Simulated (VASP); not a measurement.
Computed with PBE GGA, VASP's PBE PAW potentials (set 64) (plane waves; VASP).

VASP ran on this input.

### POSCAR
```
Be2C
2.9386570
  0.0000000000   0.7071068281   0.7071068281
  0.7071068281   0.0000000000   0.7071068281
  0.7071068281   0.7071068281   0.0000000000
Be C
2 1
Cartesian
  0.3535534140   0.3535534140   0.3535534140
  1.0606602421   1.0606602421   1.0606602421
  0.0000000000   0.0000000000   0.0000000000
```

KPOINTS:
```
Automatic mesh
0
G
  8 8 8
0 0 0
```

INCAR:
```
# general
SYSTEM = Be2C
PREC   = Accurate
ENCUT  = 600
LREAL  = .FALSE.
LASPH  = .TRUE.

# electronic loop
EDIFF  = 1E-7
NELM   = 100
ALGO   = Normal

# smearing
ISMEAR = 0
SIGMA  = 0.05

# functional
GGA    = PE

# ions
ISIF   = 2

# output
LWAVE  = .FALSE.
LCHARG = .FALSE.
```

POTCAR, in this order: Be C (PBE.64 set). Program: vasp_std.

Output

File OUTCAR:
```
 ion  position               nearest neighbor table
   1  0.250  0.250  0.250-   3 1.80   3 1.80   3 1.80   3 1.80   2 2.08   2 2.08   2 2.08   2 2.08
                             2 2.08   2 2.08
   2  0.750  0.750  0.750-   3 1.80   3 1.80   3 1.80   3 1.80   1 2.08   1 2.08   1 2.08   1 2.08
                             1 2.08   1 2.08
   3  0.000  0.000  0.000-   2 1.80   2 1.80   2 1.80   1 1.80   1 1.80   1 1.80   2 1.80   1 1.80
  LATTYP: Found a face centered cubic cell.
 ALAT       =     4.1558888602
 Subroutine PRICEL returns:
 Original cell was already a primitive cell.
 Subroutine GETGRP returns: Found 48 space group operations
The static configuration has the point symmetry O_h .
The dynamic configuration has the point symmetry O_h .
 Subroutine INISYM returns: Found 48 space group operations
 Subroutine IBZKPT returns following result:
 Found     29 irreducible k-points:

 Following reciprocal coordinates:
            Coordinates               Weight
  0.000000  0.000000  0.000000      1.000000
  0.125000  0.000000  0.000000      8.000000
  0.250000  0.000000  0.000000      8.000000
  0.375000  0.000000  0.000000      8.000000
  0.500000  0.000000  0.000000      4.000000
  0.125000  0.125000  0.000000      6.000000
  0.250000  0.125000  0.000000     24.000000
  0.375000  0.125000  0.000000     24.000000
  0.500000  0.125000  0.000000     24.000000
 -0.375000  0.125000  0.000000     24.000000
 -0.250000  0.125000  0.000000     24.000000
 -0.125000  0.125000  0.000000     12.000000
  0.250000  0.250000  0.000000      6.000000
  0.375000  0.250000  0.000000     24.000000
  0.500000  0.250000  0.000000     24.000000
 -0.375000  0.250000  0.000000     24.000000
 -0.250000  0.250000  0.000000     12.000000
  0.375000  0.375000  0.000000      6.000000
  0.500000  0.375000  0.000000     24.000000
 -0.375000  0.375000  0.000000     12.000000
  0.500000  0.500000  0.000000      3.000000
...
```

OSZICAR:
```
       N       E                     dE             d eps       ncg     rms          rms(c)
DAV:   1     0.794640965390E+01    0.79464E+01   -0.46140E+03   464   0.104E+03
DAV:   2    -0.181051850148E+02   -0.26052E+02   -0.23602E+02   760   0.144E+02
DAV:   3    -0.185104448811E+02   -0.40526E+00   -0.40526E+00   560   0.177E+01
DAV:   4    -0.185130759041E+02   -0.26310E-02   -0.26310E-02   744   0.124E+00
DAV:   5    -0.185130776583E+02   -0.17542E-05   -0.17542E-05   560   0.216E-02    0.577E+00
DAV:   6    -0.173435647139E+02    0.11695E+01   -0.40345E+00   488   0.118E+01    0.243E+00
DAV:   7    -0.172583693258E+02    0.85195E-01   -0.23521E-01   680   0.392E+00    0.137E+00
DAV:   8    -0.172476239867E+02    0.10745E-01   -0.11696E-02   480   0.173E+00    0.132E-01
DAV:   9    -0.172476680505E+02   -0.44064E-04   -0.71869E-05   728   0.826E-02    0.102E-01
DAV:  10    -0.172476999566E+02   -0.31906E-04   -0.91078E-05   512   0.949E-02    0.979E-03
DAV:  11    -0.172476971516E+02    0.28050E-05   -0.21869E-05   544   0.279E-02    0.233E-03
DAV:  12    -0.172476970671E+02    0.84520E-07   -0.64244E-07   568   0.774E-03
   1 F= -.17247697E+02 E0= -.17247697E+02  d E =-.780675E-13
```

**OUTCAR**
```
------------------------ aborting loop because EDIFF is reached ----------------------------------------
  FORCE on cell =-STRESS in cart. coord.  units (eV):
  Direction    XX          YY          ZZ          XY          YZ          ZX
  --------------------------------------------------------------------------------------
  Total        3.4510507      3.4510507      3.4510507      0.0000000      0.0000000     -0.0000000
  in kB      308.1272762    308.1272762    308.1272762      0.0000000      0.0000000     -0.0000000
  external PRESSURE =     308.1272762 kB  Pullay stress =       0.0000000 kB
  volume of cell :       17.94
      direct lattice vectors                 reciprocal lattice vectors
     0.000000000  2.077944430  2.077944430    -0.240622412  0.240622412  0.240622412
     2.077944430  0.000000000  2.077944430     0.240622412 -0.240622412  0.240622412
     2.077944430  2.077944430  0.000000000     0.240622412  0.240622412 -0.240622412
  FREE ENERGIE OF THE ION-ELECTRON SYSTEM (eV)
  ---------------------------------------------------
  free  energy   TOTEN  =       -17.2476970671 eV

  energy  without entropy=      -17.2476970671  energy(sigma->0) =      -17.24769707
```
(Selected blocks of OUTCAR.)

The compound is Be2C in the antifluorite structure. This cell was strained or had an atom moved on purpose.
